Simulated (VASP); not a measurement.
# CsHg (P2_13) in VASP: single point with PBEsol

Aim: the single point of CsHg with PBEsol.

All numbers are computed with VASP 6.6.1; they aren't measurements. Logs are shortened: lines on timing, memory, paths and dates and some standing lists are left out, and cuts for length are marked.

### Step 1. The cell of the first run

Symmetry: P2_13, No. 198, cubic system. The conventional cell has a = 6.396 Å, b = 6.396 Å, c = 6.396 Å, α = 90.00°, β = 90.00°, γ = 90.00°. Within 4.5 Å of Hg (site symmetry 3) lie 7 Cs at 3.39 to 3.47 Å and 6 Hg at 3.94 Å. Within 4.5 Å of Cs (site symmetry 3) lie 7 Hg at 3.39 to 3.47 Å and 6 Cs at 3.96 Å.

### Step 2. Single point, PBEsol

INCAR

```
PREC = Accurate
ENCUT = 520
EDIFF = 1E-7
ISMEAR = -1
SIGMA = 0.1
LREAL = F
LASPH = T
NELM = 100
ALGO = Normal
ISIF = 2
LWAVE = F
LCHARG = F
GGA = PS
NBANDS = 52
```

KPOINTS

```
regular mesh
0
Gamma
  6 6 6
```

POSCAR

```
CsHg
1.0
    6.3960810000      0.0000000000      0.0000000000
    0.0000000000      6.3960810000      0.0000000000
    0.0000000000      0.0000000000      6.3960810000
Hg Cs
4 4
Direct
    0.1500000000      0.1500000000      0.1500000000
    0.3500000000      0.8500000000      0.6500000000
    0.6500000000      0.3500000000      0.8500000000
    0.8500000000      0.6500000000      0.3500000000
    0.8440000000      0.8440000000      0.8440000000
    0.6560000000      0.1560000000      0.3440000000
    0.3440000000      0.6560000000      0.1560000000
    0.1560000000      0.3440000000      0.6560000000
```

Potentials or basis: VASP PAW PBE potentials, release 64 (Hg, Cs_sv).

Run with:

```sh
$ cat potpaw_PBE.64/Hg/POTCAR potpaw_PBE.64/Cs_sv/POTCAR > POTCAR
$ mpirun -np 1 vasp_std > vasp.out
```

OUTCAR:

```text
PREC = Accurate
   ENCUT = 520
   EDIFF = 1E-7
   ISMEAR = -1
   LREAL = F
   LASPH = T
   NELM = 100
   ISIF = 2
   GGA = PS

 ion  position               nearest neighbor table
   1  0.150  0.150  0.150-   5 3.39   6 3.39   7 3.39   8 3.39   7 3.47   8 3.47   6 3.47
   2  0.350  0.850  0.650-   6 3.39   5 3.39   7 3.39   8 3.39   7 3.47   8 3.47   5 3.47
   3  0.650  0.350  0.850-   7 3.39   6 3.39   5 3.39   8 3.39   8 3.47   6 3.47   5 3.47
   4  0.850  0.650  0.350-   8 3.39   6 3.39   7 3.39   5 3.39   6 3.47   5 3.47   7 3.47
   5  0.844  0.844  0.844-   1 3.39   2 3.39   3 3.39   4 3.39   3 3.47   4 3.47   2 3.47
   6  0.656  0.156  0.344-   2 3.39   1 3.39   3 3.39   4 3.39   3 3.47   4 3.47   1 3.47
   7  0.344  0.656  0.156-   3 3.39   2 3.39   1 3.39   4 3.39   4 3.47   2 3.47   1 3.47
   8  0.156  0.344  0.656-   4 3.39   2 3.39   3 3.39   1 3.39   2 3.47   1 3.47   3 3.47

  LATTYP: Found a simple cubic cell.
 ALAT       =     6.3960810000

  Lattice vectors:

 A1 = (   6.3960810000,   0.0000000000,   0.0000000000)
 A2 = (   0.0000000000,   6.3960810000,   0.0000000000)
 A3 = (   0.0000000000,   0.0000000000,   6.3960810000)

Analysis of symmetry for initial positions (statically):
=====================================================================
 Subroutine PRICEL returns:
 Original cell was already a primitive cell.

 Routine SETGRP: Setting up the symmetry group for a
 simple cubic supercell.

 Subroutine GETGRP returns: Found 12 space group operations
 (whereof  3 operations were pure point group operations)
 out of a pool of 48 trial point group operations.

The static configuration has the point symmetry C_3 .
 The point group associated with its full space group is T   .

Analysis of symmetry for dynamics (positions and initial velocities):
=====================================================================
 Subroutine PRICEL returns:
 Original cell was already a primitive cell.

 Routine SETGRP: Setting up the symmetry group for a
 simple cubic supercell.

 Subroutine GETGRP returns: Found 12 space group operations
 (whereof  3 operations were pure point group operations)
 out of a pool of 48 trial point group operations.

The dynamic configuration has the point symmetry C_3 .
 The point group associated with its full space group is T   .

 Subroutine INISYM returns: Found 12 space group operations
 (whereof  3 operations are pure point group operations),
 and found     1 'primitive' translations
[... 109 lines left out ...]
   NSW    =      0    number of steps for IOM
   IBRION =     -1    ionic relax: 0-MD 1-quasi-New 2-CG
   NFREE  =      0    steps in history (QN), initial steepest desc. (CG)
   ISIF   =      2    stress and relaxation
   ISYM   =      2    0-nonsym 1-usesym 2-fastsym
   POTIM  = 0.5000    time-step for ionic-motion
   TEBEG  =    0.0;   TEEND  =   0.0 temperature during run
   PSTRESS=    0.0 pullay stress
   NELECT =      84.0000    total number of electrons
   NUPDOWN=      -1.0000    fix difference up-down
   EMIN   =  10.00;   EMAX   =-10.00  energy-range for DOS
   EFERMI =   0.00;   METHOD = LEGACY
   ISMEAR =    -1;   SIGMA  =   0.10  broadening in eV -4-tet -1-fermi 0-gaus
   EFERMI_NEDOS =   21; number of points for ismear=-14 and -15
   IALGO  =     38    algorithm
   IMIX   =      4    mixing-type and parameters
     AMIX     =   0.40;   BMIX     =  1.00
     AMIX_MAG =   1.60;   BMIX_MAG =  1.00
  volume/ion in A,a.u.               =      32.71       220.72
  Fermi-wavevector in a.u.,A,eV,Ry     =   1.120953  2.118294 17.096197  1.256535
  Thomas-Fermi vector in A             =   2.257603
   LORBIT       =      0    0 simple, 1 ext, 2 COOP (PROOUT), +10 PAW based schemes
   GGA     = PS    functional components
   LHFCALC =     F    Hartree Fock is set to
   AEXX    =    0.0000 exact exchange contribution
   IVDW    =     0    specifies the selected vdW correction
   LEPSILON=     F    determine dielectric tensor
   LRPA    =     F    only Hartree local field effects (RPA)
 non-spin polarized calculation
  energy-cutoff  :      520.00
  volume of cell :      261.66
 maximum number of plane-waves:      7088
   NGX = 23   NGY = 23   NGZ = 23

 number of electron      83.9999982 magnetization

 Free energy of the ion-electron system (eV)
  ---------------------------------------------------
  ext. energy  EPLUGINS =         0.00000000
  ---------------------------------------------------
  free energy    TOTEN  =        -6.11300496 eV

  energy without entropy =       -6.01779314  energy(sigma->0) =       -6.06539905

 E-fermi :   3.5917     XC(G=0):  -9.6802

 val. band max:        3.5802389642   @ k =   0.1667   0.1667   0.0000
 cond. band min:       3.5969982144   @ k =   0.5000   0.5000   0.0000
 fundamental gap:      0.0167592502
 Fermi energy:         3.5917458188

 k-point     1 :       0.0000    0.0000    0.0000
  band No.  band energies     occupation
      1     -19.6135      2.00000
      2     -19.3696      2.00000
      3     -19.3696      2.00000
      4     -19.3696      2.00000
      5      -7.0941      2.00000
      6      -7.0941      2.00000
[... 1309 lines left out ...]
     51       5.3141      0.00000
     52       5.3141      0.00000

------------------------ aborting loop because EDIFF is reached ----------------------------------------

  FORCE on cell =-STRESS in cart. coord.  units (eV):
  Direction    XX          YY          ZZ          XY          YZ          ZX
  --------------------------------------------------------------------------------------
  -------------------------------------------------------------------------------------
  Total        8.9385082      8.9385082      8.9385082      0.0000000      0.0000000      0.0000000
  in kB       54.7310477     54.7310477     54.7310477      0.0000000      0.0000000      0.0000000
  external PRESSURE =      54.7310477 kB  Pullay stress =       0.0000000 kB

 VOLUME and BASIS-vectors are now :
 -----------------------------------------------------------------------------
  energy-cutoff  :      520.00
  volume of cell :      261.66
      direct lattice vectors                 reciprocal lattice vectors
     6.396081000  0.000000000  0.000000000     0.156345737  0.000000000  0.000000000
     0.000000000  6.396081000  0.000000000     0.000000000  0.156345737  0.000000000
     0.000000000  0.000000000  6.396081000     0.000000000  0.000000000  0.156345737

 POSITION                                       TOTAL-FORCE (eV/Angst)
 -----------------------------------------------------------------------------------
      0.95941      0.95941      0.95941         0.046267      0.046267      0.046267
      2.23863      5.43667      4.15745        -0.046267     -0.046267      0.046267
      4.15745      2.23863      5.43667         0.046267     -0.046267     -0.046267
      5.43667      4.15745      2.23863        -0.046267      0.046267     -0.046267
      5.39829      5.39829      5.39829         0.123327      0.123327      0.123327
      4.19583      0.99779      2.20025        -0.123327     -0.123327      0.123327
      2.20025      4.19583      0.99779         0.123327     -0.123327     -0.123327
      0.99779      2.20025      4.19583        -0.123327      0.123327     -0.123327
 -----------------------------------------------------------------------------------
    total drift:                               -0.000000     -0.000000     -0.000000

  FREE ENERGIE OF THE ION-ELECTRON SYSTEM (eV)
  ---------------------------------------------------
  free  energy   TOTEN  =        -6.1130049617 eV

  energy  without entropy=       -6.0177931398  energy(sigma->0) =       -6.06539905
```

OSZICAR:

```text
N       E                     dE             d eps       ncg     rms          rms(c)
DAV:   1     0.663653966331E+03    0.66365E+03   -0.38461E+04  2496   0.145E+03
DAV:   2     0.482944591761E+02   -0.61536E+03   -0.59131E+03  2744   0.336E+02
DAV:   3    -0.563386480712E+01   -0.53928E+02   -0.53443E+02  2904   0.972E+01
DAV:   4    -0.654299680342E+01   -0.90913E+00   -0.90770E+00  2856   0.124E+01
DAV:   5    -0.654979127016E+01   -0.67945E-02   -0.67916E-02  2852   0.109E+00    0.365E+00
DAV:   6    -0.616891860937E+01    0.38087E+00   -0.11069E+00  2660   0.548E+00    0.219E+00
DAV:   7    -0.612526902510E+01    0.43650E-01   -0.94866E-02  2728   0.128E+00    0.153E+00
DAV:   8    -0.611304305590E+01    0.12226E-01   -0.34367E-02  2772   0.733E-01    0.170E-01
DAV:   9    -0.611299056457E+01    0.52491E-04   -0.46471E-03  2668   0.377E-01    0.865E-02
DAV:  10    -0.611299900227E+01   -0.84377E-05   -0.62999E-04  2788   0.907E-02    0.342E-02
DAV:  11    -0.611300173890E+01   -0.27366E-05   -0.75375E-05  2844   0.493E-02    0.115E-02
DAV:  12    -0.611300498624E+01   -0.32473E-05   -0.10187E-05  2716   0.121E-02    0.136E-03
DAV:  13    -0.611300496168E+01    0.24564E-07   -0.55809E-07  2604   0.367E-03
   1 F= -.61130050E+01 E0= -.60653991E+01  d E =-.952118E-01
```

stdout:

```text
POSCAR found type information on POSCAR HgCs
 POSCAR found :  2 types and       8 ions
 scaLAPACK will be used
 -----------------------------------------------------------------------------
|                                                                             |
|                                                                             |
|     You enforced a specific xc type in the INCAR file but a different       |
|     I HOPE YOU KNOW WHAT YOU ARE DOING!                                     |
|                                                                             |
 -----------------------------------------------------------------------------

 LDA part: xc-table for (Slater+PW92), standard interpolation
 POSCAR, INCAR and KPOINTS ok, starting setup
 FFT: planning ... GRIDC
 FFT: planning ... GRID_SOFT
 FFT: planning ... GRID
 WAVECAR not read
 entering main loop
```

Wall time 7.4 min (1 thread of AMD EPYC 7R13, shared host); peak memory 0.44 GiB.

What came out:

| Item | Value |
| --- | --- |
| Free energy | -6.1130 eV |
| Pressure | 5.5 GPa |
| Largest force | 0.214 eV/Å |
| Band gap on the k mesh | zero (bands 42 and 43 overlap by 0.47 eV) |

Forces on the atoms (eV/Å):
```
Hg   0.046  0.046  0.046
Hg  -0.046 -0.046  0.046
Hg   0.046 -0.046 -0.046
Hg  -0.046  0.046 -0.046
Cs   0.123  0.123  0.123
Cs  -0.123 -0.123  0.123
Cs   0.123 -0.123 -0.123
Cs  -0.123  0.123 -0.123
```

Caveat: the cell stands under pressure; the PAW data sets were made with another functional, which shifts forces and pressure a little; spin-orbit coupling is left out, which moves the levels of the heavy elements.
